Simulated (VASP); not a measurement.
# GdCr2As2 (I4/mmm) in VASP: single point with PBE+U

Aim: the single point of GdCr2As2 with PBE+U.

Program: VASP 6.6.1. These are calculated values, not measurements. Logs are shortened: lines on timing, memory, paths and dates and some standing lists are left out, and cuts for length are marked.

## Step 1: The cell of the first run

The structure is tetragonal, space group I4/mmm (No. 139). The conventional cell has a = 3.981 Å, b = 3.981 Å, c = 11.084 Å, α = 90.00°, β = 90.00°, γ = 90.00°. Within 4.1 Å of Gd (site symmetry 4/mmm) lie 8 As at 3.15 Å and 8 Cr at 3.41 Å and 4 Gd at 3.98 Å. Within 3.2 Å of Cr (site symmetry -4m2) lie 4 As at 2.41 Å and 4 Cr at 2.81 Å. Within 3.2 Å of As (site symmetry 4mm) lie 4 Cr at 2.41 Å and 1 As at 2.81 Å and 4 Gd at 3.15 Å.

## Step 2: Single point, PBE+U, collinear spin, ferromagnetic start

Contents of INCAR:

```
SYSTEM = GdCr2As2
ALGO     = Normal         ! electronic algorithm
EDIFF    = 1E-6           ! SCF threshold, eV
ENCUT    = 520            ! plane-wave cutoff, eV
GGA      = PE             ! functional
ISIF     = 2              ! what is computed and relaxed
ISMEAR   = -1             ! smearing method
ISPIN    = 2              ! spin polarisation
KPAR     = 4            
LASPH    = .True.         ! aspherical terms in the spheres
LCHARG   = .False.        ! write CHGCAR
LDAU     = .True.         ! DFT+U
LDAUJ    = 0 0 0        
LDAUL    = 3 -1 -1        ! shell
LDAUPRINT= 1            
LDAUTYPE = 2            
LDAUU    = 6 0 0          ! U, eV
LMAXMIX  = 6              ! l up to which the mixer works
LORBIT   = 11             ! projections on sites
LREAL    = .False.        ! projectors in reciprocal space
LWAVE    = .False.        ! write WAVECAR
MAGMOM   = 7 2.5 2.5 0 0  ! initial moments
NBANDS   = 38             ! bands
NELM     = 150            ! most SCF steps
PREC     = Accurate       ! precision mode
SIGMA    = 0.15           ! smearing width, eV
```

Contents of KPOINTS:

```
k-points
0
Gamma
  14 14 14
  0 0 0
```

Contents of POSCAR:

```
GdCr2As2
1.0
   -1.9904911900      1.9904911900      5.5420568300
    1.9904911900     -1.9904911900      5.5420568300
    1.9904911900      1.9904911900     -5.5420568300
Gd Cr As
1 2 2
Direct
    0.0000000000      0.0000000000      0.0000000000
    0.7500000000      0.2500000000      0.5000000000
    0.2500000000      0.7500000000      0.5000000000
    0.6268237500      0.6268237500      0.0000000000
    0.3731762500      0.3731762500      0.0000000000
```

Potentials or basis: VASP PAW PBE potentials, release 64 (Gd, Cr_pv, As).

Command:

```bash
$ cat potpaw_PBE.64/Gd/POTCAR potpaw_PBE.64/Cr_pv/POTCAR potpaw_PBE.64/As/POTCAR > POTCAR
$ mpirun -np 4 vasp_std > vasp.out
```

OUTCAR:

```text
SYSTEM = GdCr2As2
   EDIFF = 1E-6
   ENCUT = 520
   GGA = PE
   ISIF = 2
   ISMEAR = -1
   ISPIN = 2
   LASPH = .True.
   LORBIT = 11
   LREAL = .False.
   NELM = 150
   PREC = Accurate

 ion  position               nearest neighbor table
   1  0.000  0.000  0.000-   4 3.15   5 3.15   4 3.15   5 3.15   4 3.15   5 3.15   5 3.15   4 3.15

   2  0.750  0.250  0.500-   5 2.41   4 2.41   5 2.41   4 2.41   3 2.81   3 2.81   3 2.81   3 2.81

   3  0.250  0.750  0.500-   5 2.41   4 2.41   5 2.41   4 2.41   2 2.81   2 2.81   2 2.81   2 2.81

   4  0.627  0.627  0.000-   3 2.41   2 2.41   2 2.41   3 2.41   5 2.81   1 3.15   1 3.15   1 3.15
                             1 3.15
   5  0.373  0.373  0.000-   2 2.41   3 2.41   3 2.41   2 2.41   4 2.81   1 3.15   1 3.15   1 3.15
                             1 3.15

  LATTYP: Found a body centered tetragonal cell.
 ALAT       =     3.9809823800
 C/A-ratio  =     2.7842659429

  Lattice vectors:

 A1 = (  -1.9904911900,   1.9904911900,   5.5420568300)
 A2 = (   1.9904911900,  -1.9904911900,   5.5420568300)
 A3 = (   1.9904911900,   1.9904911900,  -5.5420568300)

Analysis of symmetry for initial positions (statically):
=====================================================================
 Subroutine PRICEL returns:
 Original cell was already a primitive cell.

 Routine SETGRP: Setting up the symmetry group for a
 body centered tetragonal supercell.

 Subroutine GETGRP returns: Found 16 space group operations
 (whereof 16 operations were pure point group operations)
 out of a pool of 16 trial point group operations.

The static configuration has the point symmetry D_4h.

Analysis of symmetry for dynamics (positions and initial velocities):
=====================================================================
 Subroutine PRICEL returns:
 Original cell was already a primitive cell.

 Routine SETGRP: Setting up the symmetry group for a
 body centered tetragonal supercell.

 Subroutine GETGRP returns: Found 16 space group operations
 (whereof 16 operations were pure point group operations)
 out of a pool of 16 trial point group operations.

The dynamic configuration has the point symmetry D_4h.

Analysis of structural, dynamic, and magnetic symmetry:
=====================================================================
 Subroutine PRICEL returns:
 Original cell was already a primitive cell.

 Routine SETGRP: Setting up the symmetry group for a
 body centered tetragonal supercell.

 Subroutine GETGRP returns: Found 16 space group operations
 (whereof 16 operations were pure point group operations)
 out of a pool of 16 trial point group operations.

The overall configuration has the point symmetry D_4h.

 Subroutine INISYM returns: Found 16 space group operations
 (whereof 16 operations are pure point group operations),
 and found     1 'primitive' translations

[... 150 lines left out ...]
  0.0000 -0.0000  0.9908 -0.0000  0.0000 -0.0000 -0.0000
 -0.0000  0.0000 -0.0000  0.9912 -0.0000  0.0000 -0.0000
  0.0000 -0.0000  0.0000 -0.0000  0.9908 -0.0000 -0.0000
  0.0000 -0.0000 -0.0000  0.0000 -0.0000  0.9908 -0.0000
 -0.0000  0.0000 -0.0000 -0.0000 -0.0000 -0.0000  0.9905

spin component  2

  0.0030 -0.0000  0.0002 -0.0000 -0.0000  0.0000  0.0000
 -0.0000  0.0063  0.0000  0.0000 -0.0000  0.0000  0.0000
  0.0002  0.0000  0.0026  0.0000 -0.0000 -0.0000 -0.0000
 -0.0000  0.0000  0.0000  0.0042  0.0000 -0.0000  0.0000
 -0.0000 -0.0000 -0.0000  0.0000  0.0026  0.0000 -0.0002
  0.0000  0.0000 -0.0000 -0.0000  0.0000  0.0018 -0.0000
  0.0000  0.0000 -0.0000  0.0000 -0.0002 -0.0000  0.0030

 occupancies and eigenvectors

  o =  0.0018  v =  0.0000  0.0000  0.0000  0.0000  0.0000  0.0000  0.0000  0.0000 -0.0000 -0.0000 -0.0000  0.0000 -1.0000  0.0000      0.0000  0.0000  0.0000  0.0000  0.0000  0.0000  0.0000  0.0000  0.0000  0.0000  0.0000  0.0000  0.0000  0.0000
  o =  0.0025  v =  0.0000  0.0000  0.0000  0.0000  0.0000  0.0000  0.0000  0.0000  0.0000 -0.0001  0.0000 -0.9294 -0.0000 -0.3691      0.0000  0.0000  0.0000  0.0000  0.0000  0.0000  0.0000  0.0000  0.0000  0.0000  0.0000  0.0000  0.0000  0.0000
  o =  0.0025  v =  0.0000  0.0000  0.0000  0.0000  0.0000  0.0000  0.0000 -0.3691 -0.0000  0.9294 -0.0000 -0.0001 -0.0000 -0.0000      0.0000  0.0000  0.0000  0.0000  0.0000  0.0000  0.0000  0.0000  0.0000  0.0000  0.0000  0.0000  0.0000  0.0000
  o =  0.0030  v =  0.0000  0.0000  0.0000  0.0000  0.0000  0.0000  0.0000  0.9294  0.0000  0.3691  0.0000  0.0000  0.0000 -0.0000      0.0000  0.0000  0.0000  0.0000  0.0000  0.0000  0.0000  0.0000  0.0000  0.0000  0.0000  0.0000  0.0000  0.0000
  o =  0.0030  v =  0.0000  0.0000  0.0000  0.0000  0.0000  0.0000  0.0000  0.0000 -0.0000  0.0000  0.0000 -0.3691 -0.0000  0.9294      0.0000  0.0000  0.0000  0.0000  0.0000  0.0000  0.0000  0.0000  0.0000  0.0000  0.0000  0.0000  0.0000  0.0000
  o =  0.0042  v =  0.0000  0.0000  0.0000  0.0000  0.0000  0.0000  0.0000 -0.0000 -0.0000  0.0000  1.0000  0.0000 -0.0000  0.0000      0.0000  0.0000  0.0000  0.0000  0.0000  0.0000  0.0000  0.0000  0.0000  0.0000  0.0000  0.0000  0.0000  0.0000
  o =  0.0063  v =  0.0000  0.0000  0.0000  0.0000  0.0000  0.0000  0.0000  0.0000 -1.0000 -0.0000 -0.0000 -0.0000  0.0000 -0.0000      0.0000  0.0000  0.0000  0.0000  0.0000  0.0000  0.0000  0.0000  0.0000  0.0000  0.0000  0.0000  0.0000  0.0000
  o =  0.9905  v =  0.0000  0.0000 -0.0000  0.0000  0.1884 -0.0000  0.9821  0.0000  0.0000  0.0000  0.0000  0.0000  0.0000  0.0000      0.0000  0.0000  0.0000  0.0000  0.0000  0.0000  0.0000  0.0000  0.0000  0.0000  0.0000  0.0000  0.0000  0.0000
  o =  0.9905  v = -0.9821  0.0000  0.1884 -0.0000  0.0000  0.0000 -0.0000  0.0000  0.0000  0.0000  0.0000  0.0000  0.0000  0.0000      0.0000  0.0000  0.0000  0.0000  0.0000  0.0000  0.0000  0.0000  0.0000  0.0000  0.0000  0.0000  0.0000  0.0000
  o =  0.9908  v = -0.1884 -0.0000 -0.9821  0.0000 -0.0000 -0.0000  0.0000  0.0000  0.0000  0.0000  0.0000  0.0000  0.0000  0.0000      0.0000  0.0000  0.0000  0.0000  0.0000  0.0000  0.0000  0.0000  0.0000  0.0000  0.0000  0.0000  0.0000  0.0000
  o =  0.9908  v =  0.0000  0.0000  0.0000  0.0000 -0.9821  0.0000  0.1884  0.0000  0.0000  0.0000  0.0000  0.0000  0.0000  0.0000      0.0000  0.0000  0.0000  0.0000  0.0000  0.0000  0.0000  0.0000  0.0000  0.0000  0.0000  0.0000  0.0000  0.0000
  o =  0.9908  v =  0.0000  0.0000 -0.0000 -0.0000  0.0000  1.0000 -0.0000  0.0000  0.0000  0.0000  0.0000  0.0000  0.0000  0.0000      0.0000  0.0000  0.0000  0.0000  0.0000  0.0000  0.0000  0.0000  0.0000  0.0000  0.0000  0.0000  0.0000  0.0000
  o =  0.9912  v =  0.0000 -0.0000 -0.0000 -1.0000 -0.0000 -0.0000  0.0000  0.0000  0.0000  0.0000  0.0000  0.0000  0.0000  0.0000      0.0000  0.0000  0.0000  0.0000  0.0000  0.0000  0.0000  0.0000  0.0000  0.0000  0.0000  0.0000  0.0000  0.0000
  o =  0.9915  v =  0.0000 -1.0000  0.0000  0.0000 -0.0000  0.0000  0.0000  0.0000  0.0000  0.0000  0.0000  0.0000  0.0000  0.0000      0.0000  0.0000  0.0000  0.0000  0.0000  0.0000  0.0000  0.0000  0.0000  0.0000  0.0000  0.0000  0.0000  0.0000

 number of electron      52.0000005 magnetization      10.4030160

 Free energy of the ion-electron system (eV)
  ---------------------------------------------------
  ext. energy  EPLUGINS =         0.00000000
  ---------------------------------------------------
  free energy    TOTEN  =       -42.28136487 eV

  energy without entropy =      -41.95095796  energy(sigma->0) =      -42.11616142

 E-fermi :   7.1701     XC(G=0): -11.5233

 val. band max:        7.1694453505   @ k =  -0.1429   0.0714   0.0000
 cond. band min:       7.1703211453   @ k =  -0.1429  -0.4286   0.1429
 fundamental gap:      0.0008757948
 Fermi energy:         7.1700500497

 spin component 1

 k-point     1 :       0.0000    0.0000    0.0000
  band No.  band energies     occupation
      1     -38.5217      1.00000
      2     -36.3813      1.00000
      3     -36.3527      1.00000
      4     -36.3527      1.00000
      5     -36.3368      1.00000
      6     -36.1875      1.00000
[... 1961 lines left out ...]
     37      11.0147      0.00000
     38      11.3953      0.00000

 [... further k-points ...]

------------------------ aborting loop because EDIFF is reached ----------------------------------------

  FORCE on cell =-STRESS in cart. coord.  units (eV):
  Direction    XX          YY          ZZ          XY          YZ          ZX
  --------------------------------------------------------------------------------------
  -------------------------------------------------------------------------------------
  Total        0.1749902      0.1749902      0.1105240      0.0000000      0.0000000      0.0000000
  in kB        3.1920728      3.1920728      2.0161174      0.0000000      0.0000000      0.0000000
  external PRESSURE =       2.8000877 kB  Pullay stress =       0.0000000 kB

 VOLUME and BASIS-vectors are now :
 -----------------------------------------------------------------------------
  energy-cutoff  :      520.00
  volume of cell :       87.83
      direct lattice vectors                 reciprocal lattice vectors
    -1.990491190  1.990491190  5.542056830     0.000000000  0.251194279  0.090219212
     1.990491190 -1.990491190  5.542056830     0.251194279  0.000000000  0.090219212
     1.990491190  1.990491190 -5.542056830     0.251194279  0.251194279  0.000000000

 POSITION                                       TOTAL-FORCE (eV/Angst)
 -----------------------------------------------------------------------------------
      0.00000      0.00000      0.00000         0.000000      0.000000      0.000000
      0.00000      1.99049      2.77103         0.000000      0.000000     -0.000000
      1.99049      0.00000      2.77103         0.000000      0.000000      0.000000
      0.00000      0.00000      6.94779         0.000000      0.000000     -0.013716
      0.00000      0.00000      4.13633        -0.000000     -0.000000      0.013716
 -----------------------------------------------------------------------------------
    total drift:                                0.000000     -0.000000      0.000000

  FREE ENERGIE OF THE ION-ELECTRON SYSTEM (eV)
  ---------------------------------------------------
  free  energy   TOTEN  =       -42.2813648699 eV

  energy  without entropy=      -41.9509579630  energy(sigma->0) =      -42.11616142

 total charge

# of ion       s       p       d       f       tot
--------------------------------------------------
    1        2.020   5.608   0.568   6.954  15.150
    2        0.294   6.292   4.294   0.000  10.880
    3        0.294   6.292   4.294   0.000  10.880
    4        1.196   1.602   0.088   0.000   2.886
    5        1.196   1.602   0.088   0.000   2.886
--------------------------------------------------
tot          5.001  21.396   9.332   6.954  42.684

 magnetization (x)

# of ion       s       p       d       f       tot
--------------------------------------------------
    1       -0.009  -0.087   0.080   6.908   6.891
    2        0.012   0.015   1.595   0.000   1.622
    3        0.012   0.015   1.595   0.000   1.622
    4       -0.008  -0.072   0.013   0.000  -0.067
    5       -0.008  -0.072   0.013   0.000  -0.067
--------------------------------------------------
tot         -0.003  -0.200   3.296   6.908  10.001
```

Wall time 13 min (4 MPI ranks of Intel Xeon Platinum 8488C (Sapphire Rapids), shared host); peak memory 1.4 GiB.

Results:

```
Free energy                                           : -42.2814 eV
Pressure                                              : 0.3 GPa
Largest force                                         : 0.014 eV/Å
Net moment                                            : 10.40 μB per cell
Site moments                                          : Gd +6.89; Cr +1.62; As -0.07 μB
Valence electrons inside the program's atomic spheres : Gd 15.15; Cr 10.88; As 2.89
```

Forces on the atoms (eV/Å):
```
Gd   0.000  0.000  0.000
Cr   0.000  0.000  0.000
Cr   0.000  0.000  0.000
As   0.000  0.000 -0.014
As   0.000  0.000  0.014
```

Levels at points of the mesh, in eV from the Fermi level:
Spin up:
| k point | band 29 | band 30 | band 31 | band 32 | band 33 | band 34 |
| --- | --- | --- | --- | --- | --- | --- |
| (0.00, 0.00, 0.00) | -0.72 | -0.28 | -0.28 | 0.16 | 1.48 | 1.69 |
| (0.50, 0.00, 0.00) | -1.07 | -0.99 | -0.83 | 0.11 | 0.71 | 1.21 |
| (0.50, 0.50, 0.00) | -0.89 | -0.71 | -0.21 | -0.19 | -0.16 | 1.30 |
| (0.50, 0.50, 0.50) | 0.13 | 0.13 | 0.15 | 0.84 | 0.99 | 1.48 |
Spin down:
| k point | band 18 | band 19 | band 20 | band 21 | band 22 | band 23 | band 24 | band 25 |
| --- | --- | --- | --- | --- | --- | --- | --- | --- |
| (0.00, 0.00, 0.00) | -2.57 | -1.51 | -0.52 | -0.14 | 0.32 | 1.16 | 1.16 | 2.16 |
| (0.50, 0.00, 0.00) | -2.38 | -0.44 | -0.13 | -0.11 | 0.04 | 0.47 | 0.56 | 1.07 |
| (0.50, 0.50, 0.00) | -1.81 | -1.14 | -0.82 | -0.73 | 0.24 | 0.78 | 0.99 | 1.39 |
| (0.50, 0.50, 0.50) | -2.76 | -1.48 | -1.38 | -0.94 | 1.55 | 1.55 | 1.65 | 2.14 |

Eigenvalues of the final occupation matrices:
| site | spin | trace | eigenvalues |
| --- | --- | --- | --- |
| site 1 f | 1 | 6.94 | 0.99 0.99 0.99 0.99 0.99 0.99 0.99 |
| site 1 f | 2 | 0.02 | 0.00 0.00 0.00 0.00 0.00 0.00 0.01 |

Caveat: spin-orbit coupling is left out, which moves the levels of the heavy elements; only a ferromagnetic start was run, and an antiferromagnetic order may lie lower in energy. The state reached can hang on the start; a lower one may exist.
